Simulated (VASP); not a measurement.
Output of a VASP run:

File OUTCAR:
```
 ion  position               nearest neighbor table
   1  0.000  0.000  0.000-   2 2.94   3 2.94   3 2.94   2 2.94   3 2.94   2 2.94
   2  0.333  0.667  0.255-   1 2.94   1 2.94   1 2.94
   3  0.667  0.333  0.745-   1 2.94   1 2.94   1 2.94
  LATTYP: Found a hexagonal cell.
 ALAT       =     4.1666994078
 C/A-ratio  =     1.5942340520
 Subroutine PRICEL returns:
 Original cell was already a primitive cell.
 Subroutine GETGRP returns: Found 12 space group operations
The static configuration has the point symmetry D_3d.
The dynamic configuration has the point symmetry D_3d.
 Subroutine INISYM returns: Found 12 space group operations
 Subroutine IBZKPT returns following result:
 Found     24 irreducible k-points:

 Following reciprocal coordinates:
            Coordinates               Weight
  0.000000  0.000000  0.000000      1.000000
  0.166667 -0.000000  0.000000      6.000000
  0.333333 -0.000000  0.000000      6.000000
  0.500000  0.000000  0.000000      3.000000
  0.166667  0.166667  0.000000      6.000000
  0.333333  0.166667  0.000000     12.000000
  0.333333  0.333333  0.000000      2.000000
  0.000000  0.000000  0.250000      2.000000
  0.166667 -0.000000  0.250000      6.000000
 -0.000000  0.166667  0.250000      6.000000
  0.333333 -0.000000  0.250000      6.000000
 -0.000000  0.333333  0.250000      6.000000
  0.500000  0.000000  0.250000      6.000000
  0.166667  0.166667  0.250000     12.000000
  0.333333  0.166667  0.250000     12.000000
 -0.166667  0.500000  0.250000     12.000000
  0.333333  0.333333  0.250000      4.000000
  0.000000  0.000000  0.500000      1.000000
  0.166667 -0.000000  0.500000      6.000000
  0.333333 -0.000000  0.500000      6.000000
  0.500000  0.000000  0.500000      3.000000
  0.166667  0.166667  0.500000      6.000000
  0.333333  0.166667  0.500000     12.000000
  0.333333  0.333333  0.500000      2.000000
   k-points           NKPTS =     24   k-points in BZ     NKDIM =     24   number of bands    NBANDS=     17
   number of dos      NEDOS =    301   number of ions     NIONS =      3
   total plane-waves  NPLWV =  43200
   dimension x,y,z NGX =    30 NGY =   30 NGZ =   48
   dimension x,y,z NGXF=    60 NGYF=   60 NGZF=   96
   ions per type =               1   2
   PREC   = accura    normal or accurate (medium, high low for compatibility)
   ISTART =      0    job   : 0-new  1-cont  2-samecut
   ICHARG =      2    charge: 1-file 2-atom 10-const
   ISPIN  =      1    spin polarized calculation?
   LNONCOLLINEAR =      F non collinear calculations
   LSORBIT =      F    spin-orbit coupling
   INIWAV =      1    electr: 0-lowe 1-rand  2-diag
   ENCUT  =  500.0 eV  36.75 Ry    6.06 a.u.   7.60  7.60 12.11*2*pi/ulx,y,z
   NELM   =    100;   NELMIN=  2; NELMDL= -5     # of ELM steps
   EDIFF  = 0.1E-05   stopping-criterion for ELM
   LREAL  =      F    real-space projection
   NLSPLINE    = F    spline interpolate recip. space projectors
   LMAXMIX     =    4 max onsite mixed and CHGCAR
   VOSKOWN=      0    Vosko Wilk Nusair interpolation
   EDIFFG = -.2E-01   stopping-criterion for IOM
   NSW    =     40    number of steps for IOM
   NBLOCK =      1;   KBLOCK =     40    inner block; outer block
   IBRION =      2    ionic relax: 0-MD 1-quasi-New 2-CG
   NFREE  =      1    steps in history (QN), initial steepest desc. (CG)
   ISIF   =      3    stress and relaxation
   ISYM   =      2    0-nonsym 1-usesym 2-fastsym
   TEIN   =    0.0    initial temperature
   TEBEG  =    0.0;   TEEND  =   0.0 temperature during run
   SMASS  =  -3.00    Nose mass-parameter (am)
   PSTRESS=    0.0 pullay stress
   NELECT =      26.0000    total number of electrons
   EFERMI =   0.00;   METHOD = LEGACY
   ISMEAR =     0;   SIGMA  =   0.05  broadening in eV -4-tet -1-fermi 0-gaus
   IALGO  =     38    algorithm
   LDIAG  =      T    sub-space diagonalisation (order eigenvalues)
   IMIX   =      4    mixing-type and parameters
     AMIX     =   0.40;   BMIX     =  1.00
...
```

OSZICAR:
```
       N       E                     dE             d eps       ncg     rms          rms(c)
DAV:   1     0.163707227492E+03    0.16371E+03   -0.11538E+04   816   0.128E+03
DAV:   2     0.188084725404E+01   -0.16183E+03   -0.15879E+03   980   0.282E+02
DAV:   3    -0.733801956661E+01   -0.92189E+01   -0.92011E+01   914   0.685E+01
DAV:   4    -0.747945036454E+01   -0.14143E+00   -0.14141E+00  1248   0.817E+00
DAV:   5    -0.748041634738E+01   -0.96598E-03   -0.96597E-03  1055   0.551E-01    0.779E+00
DAV:   6    -0.720430339719E+01    0.27611E+00   -0.63777E-01   877   0.934E+00    0.615E+00
DAV:   7    -0.717721423953E+01    0.27089E-01   -0.22753E-01   927   0.334E+00    0.186E+00
DAV:   8    -0.717404964439E+01    0.31646E-02   -0.36683E-02   877   0.233E+00    0.445E-01
DAV:   9    -0.717379813521E+01    0.25151E-03   -0.25959E-03   941   0.596E-01    0.147E-01
DAV:  10    -0.717377959906E+01    0.18536E-04   -0.22102E-04   957   0.123E-01    0.374E-02
DAV:  11    -0.717378066653E+01   -0.10675E-05   -0.12087E-05   956   0.317E-02    0.140E-02
DAV:  12    -0.717378080228E+01   -0.13575E-06   -0.10637E-06   613   0.115E-02
   1 F= -.71737808E+01 E0= -.71737808E+01  d E =-.717378E+01
       N       E                     dE             d eps       ncg     rms          rms(c)
DAV:   1    -0.718011527039E+01   -0.63346E-02   -0.13671E-01   872   0.386E+00    0.557E-01
DAV:   2    -0.717486466528E+01    0.52506E-02   -0.13598E-02   846   0.150E+00    0.204E-01
DAV:   3    -0.717416316543E+01    0.70150E-03   -0.16754E-03   897   0.346E-01    0.169E-01
DAV:   4    -0.717402768047E+01    0.13548E-03   -0.21269E-04   844   0.799E-02    0.468E-02
DAV:   5    -0.717401658404E+01    0.11096E-04   -0.63402E-05   890   0.915E-02    0.245E-02
DAV:   6    -0.717401620026E+01    0.38379E-06   -0.74697E-06   903   0.315E-02
   2 F= -.71740162E+01 E0= -.71740162E+01  d E =-.235398E-03
```

### OUTCAR
```
------------------------ aborting loop because EDIFF is reached ----------------------------------------
  FORCE on cell =-STRESS in cart. coord.  units (eV):
  Direction    XX          YY          ZZ          XY          YZ          ZX
  --------------------------------------------------------------------------------------
  Total       -0.0380699     -0.0380699     -0.0479177     -0.0000000      0.0000000     -0.0000000
  in kB       -0.6073374     -0.6073375     -0.7644419     -0.0000000      0.0000000     -0.0000000
  external PRESSURE =      -0.6597056 kB  Pullay stress =       0.0000000 kB
  volume of cell :      100.43
      direct lattice vectors                 reciprocal lattice vectors
     2.087226981 -3.615183452  0.000000000     0.239552289 -0.138305568  0.000000000
     2.087226981  3.615183452  0.000000000     0.239552289  0.138305568  0.000000000
    -0.000000000  0.000000000  6.654750507     0.000000000  0.000000000  0.150268594
  FREE ENERGIE OF THE ION-ELECTRON SYSTEM (eV)
  ---------------------------------------------------
  free  energy   TOTEN  =        -7.1740162003 eV

  energy  without entropy=       -7.1740162003  energy(sigma->0) =       -7.17401620

 reached required accuracy - stopping structural energy minimisation
```
(Selected blocks of OUTCAR.)

File POSCAR:
```
CdI2
1
    2.0833495857    -3.6084676053     0.0000000000
    2.0833495857     3.6084676053     0.0000000000
    0.0000000000     0.0000000000     6.6426940805
Cd I
1 2
Direct
  0.0000000000   0.0000000000   0.0000000000
  0.3333330000   0.6666670000   0.2547151979
  0.6666670000   0.3333330000   0.7452848021
```

Task: Reconstruct the remaining input files.

Result: This is not unique; one that fits is the input of the run itself, LDA (Ceperley-Alder, Perdew-Zunger), plane waves, VASP's LDA PAW potentials (set 64).

### INCAR
```
ALGO = Normal
EDIFF = 1E-6
EDIFFG = -0.02
ENCUT = 500
IBRION = 2
ISIF = 3
ISMEAR = 0
LASPH = .TRUE.
LCHARG = .FALSE.
LMAXMIX = 4
LREAL = .FALSE.
LWAVE = .FALSE.
NELM = 100
NSW = 40
PREC = Accurate
SIGMA = 0.05
SYSTEM = CdI2
```

**KPOINTS**
```
Automatic mesh
0
Gamma
6 6 4
0 0 0
```

POTCAR, in this order: Cd I (LDA.64 set). Program: vasp_std.

The compound is CdI2 in the 1T layered structure. This run relaxes it. Symmetry was kept, so distortions that lower it aren't found.
